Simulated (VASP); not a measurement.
These are PW91 GGA, VASP's PBE PAW potentials (set 64) (plane waves; VASP) values and carry that method's errors.

Input for VASP

### INCAR
```
! general
SYSTEM  =  NaCl
PREC    =  Accurate
ENCUT   =  520
LREAL   =  .False.
LASPH   =  .True.

! electronic loop
EDIFF   =  1E-6
NELM    =  100
ALGO    =  Normal

! smearing
ISMEAR  =  0
SIGMA   =  0.05

! functional
GGA     =  91

! ions
IBRION  =  2
NSW     =  60
ISIF    =  3
EDIFFG  =  -0.01

! output
LWAVE   =  .False.
LCHARG  =  .False.
```

File KPOINTS:
```
kpoints
0
gamma
7 7 7
```

### POSCAR
```
NaCl
1
    0.0000000000     2.8430778326     2.8430778326
    2.8430778326    -0.0000000000     2.8430778326
    2.8430778326     2.8430778326     0.0000000000
Na Cl
1 1
Direct
  0.0000000000   0.0000000000   0.0000000000
  0.5000000000   0.5000000000   0.5000000000
```

POTCAR, in this order: Na_pv Cl (PBE.64 set). Program: vasp_std.

Output

**OUTCAR**
```
 ion  position               nearest neighbor table
   1  0.000  0.000  0.000-
   2  0.500  0.500  0.500-
  LATTYP: Found a face centered cubic cell.
 ALAT       =     5.6861556652
 Subroutine PRICEL returns:
 Original cell was already a primitive cell.
 Subroutine GETGRP returns: Found 48 space group operations
The static configuration has the point symmetry O_h .
The dynamic configuration has the point symmetry O_h .
 Subroutine INISYM returns: Found 48 space group operations
 Subroutine IBZKPT returns following result:
 Found     20 irreducible k-points:

 Following reciprocal coordinates:
            Coordinates               Weight
  0.000000  0.000000  0.000000      1.000000
  0.142857  0.000000  0.000000      8.000000
  0.285714  0.000000  0.000000      8.000000
  0.428571  0.000000  0.000000      8.000000
  0.142857  0.142857  0.000000      6.000000
  0.285714  0.142857  0.000000     24.000000
  0.428571  0.142857  0.000000     24.000000
 -0.428571  0.142857  0.000000     24.000000
 -0.285714  0.142857  0.000000     24.000000
 -0.142857  0.142857  0.000000     12.000000
  0.285714  0.285714  0.000000      6.000000
  0.428571  0.285714  0.000000     24.000000
 -0.428571  0.285714  0.000000     24.000000
 -0.285714  0.285714  0.000000     12.000000
  0.428571  0.428571  0.000000      6.000000
 -0.428571  0.428571  0.000000     12.000000
  0.428571  0.285714  0.142857     24.000000
 -0.428571  0.285714  0.142857     48.000000
 -0.428571  0.428571  0.142857     24.000000
 -0.285714  0.428571  0.142857     24.000000
   k-points           NKPTS =     20   k-points in BZ     NKDIM =     20   number of bands    NBANDS=     11
   number of dos      NEDOS =    301   number of ions     NIONS =      2
   total plane-waves  NPLWV =  27000
   dimension x,y,z NGX =    30 NGY =   30 NGZ =   30
   dimension x,y,z NGXF=    60 NGYF=   60 NGZF=   60
   ions per type =               1   1
   PREC   = accura    normal or accurate (medium, high low for compatibility)
   ISTART =      0    job   : 0-new  1-cont  2-samecut
   ICHARG =      2    charge: 1-file 2-atom 10-const
   ISPIN  =      1    spin polarized calculation?
   LNONCOLLINEAR =      F non collinear calculations
   LSORBIT =      F    spin-orbit coupling
   INIWAV =      1    electr: 0-lowe 1-rand  2-diag
   ENCUT  =  520.0 eV  38.22 Ry    6.18 a.u.   7.48  7.48  7.48*2*pi/ulx,y,z
   NELM   =    100;   NELMIN=  2; NELMDL= -5     # of ELM steps
   EDIFF  = 0.1E-05   stopping-criterion for ELM
   LREAL  =      F    real-space projection
   NLSPLINE    = F    spline interpolate recip. space projectors
   LMAXMIX     =    2 max onsite mixed and CHGCAR
   VOSKOWN=      0    Vosko Wilk Nusair interpolation
   EDIFFG = -.1E-01   stopping-criterion for IOM
   NSW    =     60    number of steps for IOM
   NBLOCK =      1;   KBLOCK =     60    inner block; outer block
   IBRION =      2    ionic relax: 0-MD 1-quasi-New 2-CG
   NFREE  =      1    steps in history (QN), initial steepest desc. (CG)
   ISIF   =      3    stress and relaxation
   ISYM   =      2    0-nonsym 1-usesym 2-fastsym
   TEIN   =    0.0    initial temperature
   TEBEG  =    0.0;   TEEND  =   0.0 temperature during run
   SMASS  =  -3.00    Nose mass-parameter (am)
   PSTRESS=    0.0 pullay stress
   NELECT =      14.0000    total number of electrons
   EFERMI =   0.00;   METHOD = LEGACY
   ISMEAR =     0;   SIGMA  =   0.05  broadening in eV -4-tet -1-fermi 0-gaus
   IALGO  =     38    algorithm
   LDIAG  =      T    sub-space diagonalisation (order eigenvalues)
   IMIX   =      4    mixing-type and parameters
     AMIX     =   0.40;   BMIX     =  1.00
     AMIX_MAG =   1.60;   BMIX_MAG =  1.00
...
```

**OSZICAR**
```
       N       E                     dE             d eps       ncg     rms          rms(c)
DAV:   1     0.978655146609E+02    0.97866E+02   -0.73792E+03   443   0.125E+03
DAV:   2     0.190851901647E+01   -0.95957E+02   -0.90338E+02   508   0.285E+02
DAV:   3    -0.684618819645E+01   -0.87547E+01   -0.87076E+01   533   0.842E+01
DAV:   4    -0.703528347582E+01   -0.18910E+00   -0.18881E+00   497   0.136E+01
DAV:   5    -0.704010827321E+01   -0.48248E-02   -0.48240E-02   571   0.210E+00    0.209E+00
DAV:   6    -0.683972296852E+01    0.20039E+00   -0.40731E-01   506   0.406E+00    0.153E+00
DAV:   7    -0.682754536513E+01    0.12178E-01   -0.90313E-02   515   0.198E+00    0.104E+00
DAV:   8    -0.683320796305E+01   -0.56626E-02   -0.92067E-03   467   0.106E+00    0.232E-01
DAV:   9    -0.683315257666E+01    0.55386E-04   -0.20533E-04   545   0.140E-01    0.127E-01
DAV:  10    -0.683328761070E+01   -0.13503E-03   -0.29758E-04   476   0.158E-01    0.439E-02
DAV:  11    -0.683328091978E+01    0.66909E-05   -0.19495E-05   515   0.447E-02    0.714E-03
DAV:  12    -0.683328134860E+01   -0.42883E-06   -0.12595E-06   485   0.125E-02
   1 F= -.68332813E+01 E0= -.68332813E+01  d E =-.683328E+01
```

File OUTCAR:
```
------------------------ aborting loop because EDIFF is reached ----------------------------------------
  FORCE on cell =-STRESS in cart. coord.  units (eV):
  Direction    XX          YY          ZZ          XY          YZ          ZX
  --------------------------------------------------------------------------------------
  Total        0.0195832      0.0195832      0.0195832     -0.0000000      0.0000000      0.0000000
  in kB        0.6826501      0.6826501      0.6826501     -0.0000000      0.0000000      0.0000000
  external PRESSURE =       0.6826501 kB  Pullay stress =       0.0000000 kB
  volume of cell :       45.96
      direct lattice vectors                 reciprocal lattice vectors
     0.000000000  2.843077833  2.843077833    -0.175865745  0.175865745  0.175865745
     2.843077833  0.000000000  2.843077833     0.175865745 -0.175865745  0.175865745
     2.843077833  2.843077833  0.000000000     0.175865745  0.175865745 -0.175865745
  FREE ENERGIE OF THE ION-ELECTRON SYSTEM (eV)
  ---------------------------------------------------
  free  energy   TOTEN  =        -6.8332813486 eV

  energy  without entropy=       -6.8332813486  energy(sigma->0) =       -6.83328135

 reached required accuracy - stopping structural energy minimisation
```
(Selected blocks of OUTCAR.)

The compound is NaCl in the rock salt structure. It was relaxed first. The start is the result of an earlier pass.
